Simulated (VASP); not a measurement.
OSZICAR of a VASP run on CaF2 (fluorite):

### OSZICAR
```
       N       E                     dE             d eps       ncg     rms          rms(c)
DAV:   1     0.198359328708E+03    0.19836E+03   -0.13066E+04   640   0.143E+03
DAV:   2    -0.289224418591E+02   -0.22728E+03   -0.22090E+03   832   0.384E+02
DAV:   3    -0.368567302156E+02   -0.79343E+01   -0.79126E+01   856   0.826E+01
DAV:   4    -0.370948079516E+02   -0.23808E+00   -0.23799E+00   864   0.107E+01
DAV:   5    -0.370976551550E+02   -0.28472E-02   -0.28469E-02   840   0.110E+00    0.579E+00
DAV:   6    -0.317437723979E+02    0.53539E+01   -0.20614E+01   840   0.417E+01    0.405E+00
DAV:   7    -0.363116934346E+02   -0.45679E+01   -0.20169E+01   840   0.519E+01    0.533E+00
DAV:   8    -0.280899554203E+02    0.82217E+01   -0.11457E+01   864   0.387E+01    0.191E+00
DAV:   9    -0.283444304465E+02   -0.25448E+00   -0.22124E+00   888   0.179E+01    0.945E-01
DAV:  10    -0.279261296029E+02    0.41830E+00   -0.44432E-01   872   0.755E+00    0.188E-01
DAV:  11    -0.279361496211E+02   -0.10020E-01   -0.11800E-01   656   0.426E+00    0.458E-01
DAV:  12    -0.279281915567E+02    0.79581E-02   -0.66923E-02   640   0.324E+00    0.511E-02
DAV:  13    -0.279263062659E+02    0.18853E-02   -0.42195E-03   832   0.840E-01    0.486E-02
DAV:  14    -0.279258771370E+02    0.42913E-03   -0.64299E-04   760   0.279E-01    0.125E-02
DAV:  15    -0.279258423451E+02    0.34792E-04   -0.14070E-04   696   0.146E-01    0.190E-02
DAV:  16    -0.279258386600E+02    0.36850E-05   -0.34546E-05   968   0.567E-02    0.564E-03
DAV:  17    -0.279258361098E+02    0.25503E-05   -0.18307E-06   816   0.124E-02    0.174E-03
DAV:  18    -0.279258386191E+02   -0.25093E-05   -0.55183E-07   864   0.751E-03    0.453E-04
DAV:  19    -0.279258386669E+02   -0.47773E-07   -0.24537E-07   648   0.704E-03
   1 F= -.27925839E+02 E0= -.27925839E+02  d E =-.863715E-11
```

**Question.** Which electronic solver shows in the log?

**Answer.** It is blocked Davidson (ALGO = Normal, or the opening steps of other solvers). The INCAR had ALGO = Normal.

**Question.** Can the final energy be trusted as converged?

**Answer.** The calculation finished and met its thresholds. It stopped with EDIFF = 1E-7, NELM = 100 (MS2 meta-GGA, plane waves, VASP's PBE PAW potentials (set 64)).

The compound is CaF2 in the fluorite structure. This cell is one point of a volume scan, at 1.03 of the reference volume.
